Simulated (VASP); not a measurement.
# LuAu2 (P1) in VASP: single point with r2SCAN

Aim: the single point of LuAu2 with r2SCAN.

Program: VASP 6.6.1. These are calculated values, not measurements. Logs are shortened: lines on timing, memory, paths and dates and some standing lists are left out, and cuts for length are marked.

**1. Starting point**

The typed cell holds 6 atoms: a = 5.446 Å, b = 5.474 Å, c = 5.418 Å, α = 60.60°, β = 61.13°, γ = 60.32°.

The cell was built by a generator and needn't be a form met in nature.

**2. Single point, r2SCAN**

Input file POSCAR:

```
LuAu2
1.0
   -0.0421585800      3.8173302300      3.8840941800
    3.8571999200     -0.0414838400      3.8834194400
    3.8515784400      3.8110340200     -0.0358613600
Lu Au
2 4
Direct
    0.0129660000      0.9821140000      0.9898820000
    0.2622900000      0.2444530000      0.2487630000
    0.6121590000      0.6379640000      0.6428290000
    0.1180680000      0.6257870000      0.6225850000
    0.6343340000      0.6167280000      0.1318150000
    0.6334570000      0.1202180000      0.6182030000
```

Input file INCAR.step1:

```
PREC = Accurate ; ENCUT = 520
ISMEAR = -1 ; SIGMA = 0.1
LREAL = False ; LASPH = True
NELM = 100 ; NBANDS = 56
GGA = PE ; ALGO = Normal
EDIFF = 1E-4 ; LWAVE = True
LCHARG = False
```

Input file INCAR.step2:

```
PREC = Accurate ; ENCUT = 520
EDIFF = 1E-6 ; ISMEAR = -1
SIGMA = 0.1 ; LREAL = False
LASPH = True ; NELM = 100
ALGO = Normal ; ISIF = 2
LWAVE = False ; LCHARG = False
METAGGA = R2SCAN ; LMIXTAU = True
NBANDS = 56 ; ISTART = 1
```

Input file KPOINTS:

```
Automatic mesh
0
Gamma
  4 4 4
  0.5 0.5 0.5
```

Potentials or basis: VASP PAW PBE potentials, release 64 (Lu, Au).

Launch:

```console
cat potpaw_PBE.64/Lu/POTCAR potpaw_PBE.64/Au/POTCAR > POTCAR
cp INCAR.step1 INCAR
mpirun -np 1 vasp_std > vasp.out
cp INCAR.step2 INCAR
mpirun -np 1 vasp_std > vasp.out
```

OUTCAR:

```text
PREC = Accurate
   ENCUT = 520
   EDIFF = 1E-6
   ISMEAR = -1
   LREAL = False
   LASPH = True
   NELM = 100
   ISIF = 2
   METAGGA = R2SCAN
   ISTART = 1

 ion  position               nearest neighbor table
   1  0.013  0.982  0.990-   3 3.03   4 3.11   6 3.14   5 3.14   4 3.18   5 3.22   6 3.24   6 3.26
                             4 3.27   3 3.28   3 3.30   5 3.30   2 3.31   2 3.32   2 3.37   2 3.41
   2  0.262  0.244  0.249-   6 3.12   3 3.15   4 3.17   3 3.18   5 3.19   5 3.20   5 3.21   6 3.24
                             4 3.24   6 3.25   4 3.25   1 3.31   1 3.32   1 3.37   3 3.38   1 3.41
   3  0.612  0.638  0.643-   6 2.63   5 2.65   4 2.67   5 2.77   4 2.78   6 2.84   1 3.03   2 3.15
                             2 3.18   1 3.28   1 3.30   2 3.38
   4  0.118  0.626  0.623-   3 2.67   6 2.69   5 2.74   3 2.78   5 2.78   6 2.80   1 3.11   2 3.17
                             1 3.18   2 3.24   2 3.25   1 3.27
   5  0.634  0.617  0.132-   3 2.65   6 2.70   4 2.74   3 2.77   4 2.78   6 2.79   1 3.14   2 3.19
                             2 3.20   2 3.21   1 3.22   1 3.30
   6  0.633  0.120  0.618-   3 2.63   4 2.69   5 2.70   5 2.79   4 2.80   3 2.84   2 3.12   1 3.14
                             2 3.24   1 3.24   2 3.25   1 3.26

  LATTYP: Found a triclinic cell.
 ALAT       =     9.4904679670
 B/A-ratio  =     0.5790754676
 C/A-ratio  =     0.8167321509
 COS(alpha) =     0.0019824834
 COS(beta)  =     0.4145133900
 COS(gamma) =     0.8644734117

  Lattice vectors:

 A1 = (  -3.9049799800,   7.7113319300,  -3.9186060600)
 A2 = (  -0.0056214800,   3.8525178600,  -3.9192808000)
 A3 = (  -7.7509369400,   0.0477800500,   0.0365361000)

Analysis of symmetry for initial positions (statically):
=====================================================================
 Subroutine PRICEL returns:
 Original cell was already a primitive cell.

 Routine SETGRP: Setting up the symmetry group for a
 triclinic supercell.

 Subroutine GETGRP returns: Found  1 space group operations
 (whereof  1 operations were pure point group operations)
 out of a pool of  2 trial point group operations.

The static configuration has the point symmetry C_1 .

Analysis of symmetry for dynamics (positions and initial velocities):
=====================================================================
 Subroutine PRICEL returns:
 Original cell was already a primitive cell.

 Routine SETGRP: Setting up the symmetry group for a
 triclinic supercell.

 Subroutine GETGRP returns: Found  1 space group operations
 (whereof  1 operations were pure point group operations)
 out of a pool of  2 trial point group operations.

The dynamic configuration has the point symmetry C_1 .

 Subroutine INISYM returns: Found  1 space group operations
 (whereof  1 operations are pure point group operations),
 and found     1 'primitive' translations

[... 111 lines left out ...]
   TEBEG  =    0.0;   TEEND  =   0.0 temperature during run
   PSTRESS=    0.0 pullay stress
   NELECT =      94.0000    total number of electrons
   NUPDOWN=      -1.0000    fix difference up-down
   EMIN   =  10.00;   EMAX   =-10.00  energy-range for DOS
   EFERMI =   0.00;   METHOD = LEGACY
   ISMEAR =    -1;   SIGMA  =   0.10  broadening in eV -4-tet -1-fermi 0-gaus
   EFERMI_NEDOS =   21; number of points for ismear=-14 and -15
   IALGO  =     38    algorithm
   IMIX   =      4    mixing-type and parameters
     AMIX     =   0.40;   BMIX     =  1.00
     AMIX_MAG =   1.60;   BMIX_MAG =  1.00
  volume/ion in A,a.u.               =      19.33       130.43
  Fermi-wavevector in a.u.,A,eV,Ry     =   1.526422  2.884520 31.701106  2.329966
  Thomas-Fermi vector in A             =   2.634458
   LORBIT       =      0    0 simple, 1 ext, 2 COOP (PROOUT), +10 PAW based schemes
   METAGGA = R2SCAN    functional components
   LHFCALC =     F    Hartree Fock is set to
   AEXX    =    0.0000 exact exchange contribution
   IVDW    =     0    specifies the selected vdW correction
   LEPSILON=     F    determine dielectric tensor
   LRPA    =     F    only Hartree local field effects (RPA)
 non-spin polarized calculation
  energy-cutoff  :      520.00
  volume of cell :      115.97
 maximum number of plane-waves:      3148
 NGX is ok and might be reduce to    42
   NGX = 21   NGY = 21   NGZ = 21

 number of electron      94.0000003 magnetization

 Free energy of the ion-electron system (eV)
  ---------------------------------------------------
  ext. energy  EPLUGINS =         0.00000000
  ---------------------------------------------------
  free energy    TOTEN  =      -281.52644628 eV

  energy without entropy =     -281.41632383  energy(sigma->0) =     -281.47138506

 E-fermi :   7.5799     XC(G=0): -13.3267

 val. band max:        7.5707844386   @ k =   0.3750   0.1250   0.1250
 cond. band min:       7.6765084025   @ k =   0.3750   0.1250   0.3750
 fundamental gap:      0.1057239639
 Fermi energy:         7.5799133072

 k-point     1 :       0.1250    0.1250    0.1250
  band No.  band energies     occupation
      1     -51.3391      2.00000
      2     -51.3069      2.00000
      3     -21.4407      2.00000
      4     -21.4201      2.00000
      5     -21.3876      2.00000
      6     -21.2513      2.00000
[... 1405 lines left out ...]
     55      11.7192      0.00000
     56      11.8703      0.00000

 [... further k-points ...]

------------------------ aborting loop because EDIFF is reached ----------------------------------------

  FORCE on cell =-STRESS in cart. coord.  units (eV):
  Direction    XX          YY          ZZ          XY          YZ          ZX
  --------------------------------------------------------------------------------------
  -------------------------------------------------------------------------------------
  Total        5.3808097      5.8227727      5.0474198     -1.0605244     -1.3002458     -0.7145616
  in kB       74.3412959     80.4474598     69.7351792    -14.6522108    -17.9642031     -9.8723873
  external PRESSURE =      74.8413116 kB  Pullay stress =       0.0000000 kB

 VOLUME and BASIS-vectors are now :
 -----------------------------------------------------------------------------
  energy-cutoff  :      520.00
  volume of cell :      115.97
      direct lattice vectors                 reciprocal lattice vectors
    -0.042158580  3.817330230  3.884094180    -0.127610198  0.130173577  0.128139170
     3.857199920 -0.041483840  3.883419440     0.128825680 -0.128990141  0.128171216
     3.851578440  3.811034020 -0.035861360     0.129223315  0.130603259 -0.126955700

 POSITION                                       TOTAL-FORCE (eV/Angst)
 -----------------------------------------------------------------------------------
      7.60027      3.78123      3.82882         0.399054      0.033149      0.115588
      1.88998      1.93915      1.95915        -0.157920     -0.145462     -0.123201
      4.91085      4.76019      4.83211        -1.190026     -0.770317     -1.145275
      4.80674      2.79744      2.86645        -0.651249      0.722259      0.450275
      2.85980      2.89823      4.85410         0.538313      0.306047      0.161428
      2.81806      4.76912      2.90509         1.061827     -0.145676      0.541184
 -----------------------------------------------------------------------------------
    total drift:                               -0.004287     -0.006006      0.006518

  FREE ENERGIE OF THE ION-ELECTRON SYSTEM (eV)
  ---------------------------------------------------
  free  energy   TOTEN  =      -281.5264462812 eV

  energy  without entropy=     -281.4163238349  energy(sigma->0) =     -281.47138506
```

OSZICAR.step1:

```text
N       E                     dE             d eps       ncg     rms          rms(c)
DAV:   1     0.869405819912E+03    0.86941E+03   -0.38092E+04  5688   0.537E+03
DAV:   2     0.113256224144E+03   -0.75615E+03   -0.71311E+03  4432   0.962E+02
DAV:   3    -0.148137534172E+02   -0.12807E+03   -0.12050E+03  3896   0.204E+02
DAV:   4    -0.270416545217E+02   -0.12228E+02   -0.12065E+02  5408   0.580E+01
DAV:   5    -0.277493342483E+02   -0.70768E+00   -0.70638E+00  5512   0.109E+01    0.199E+01
DAV:   6    -0.251052399218E+02    0.26441E+01   -0.15233E+01  6208   0.549E+01    0.164E+01
DAV:   7    -0.247054715856E+02    0.39977E+00   -0.20817E+00  5224   0.385E+01    0.893E+00
DAV:   8    -0.246411576104E+02    0.64314E-01   -0.93778E-01  6208   0.197E+01    0.115E+00
DAV:   9    -0.246031336856E+02    0.38024E-01   -0.28629E-01  5696   0.118E+01    0.759E-01
DAV:  10    -0.246088562554E+02   -0.57226E-02   -0.46019E-02  5232   0.207E+00    0.272E-01
DAV:  11    -0.246081744688E+02    0.68179E-03   -0.68977E-03  5304   0.227E+00    0.116E-01
DAV:  12    -0.246082286753E+02   -0.54207E-04   -0.13124E-03  4912   0.701E-01    0.283E-02
DAV:  13    -0.246082501825E+02   -0.21507E-04   -0.21653E-04  3048   0.290E-01
   1 F= -.24608250E+02 E0= -.24542755E+02  d E =-.130991E+00
```

Wall time 11 min (1 thread of AMD EPYC 9R45 (Zen 5), shared host); peak memory 0.36 GiB.

Results:

```
Free energy            : -281.5264 eV
Pressure               : 7.5 GPa
Largest force          : 1.822 eV/Å
Band gap on the k mesh : none (metal or under the smearing width)
```

Forces in eV/Å, atoms in the order of the input:
```
Lu   0.399  0.033  0.116
Lu  -0.158 -0.145 -0.123
Au  -1.190 -0.770 -1.145
Au  -0.651  0.722  0.450
Au   0.538  0.306  0.161
Au   1.062 -0.146  0.541
```

Levels at points of the mesh, in eV from the Fermi level:
| k point | band 43 | band 44 | band 45 | band 46 | band 47 | band 48 | band 49 | band 50 | band 51 | band 52 |
| --- | --- | --- | --- | --- | --- | --- | --- | --- | --- | --- |
| (0.12, 0.12, 0.12) | -2.21 | -1.79 | -1.24 | -1.17 | -1.07 | -0.96 | -0.92 | 0.94 | 0.97 | 1.63 |

Caveat: the PAW data sets were made with another functional, which shifts forces and pressure a little.
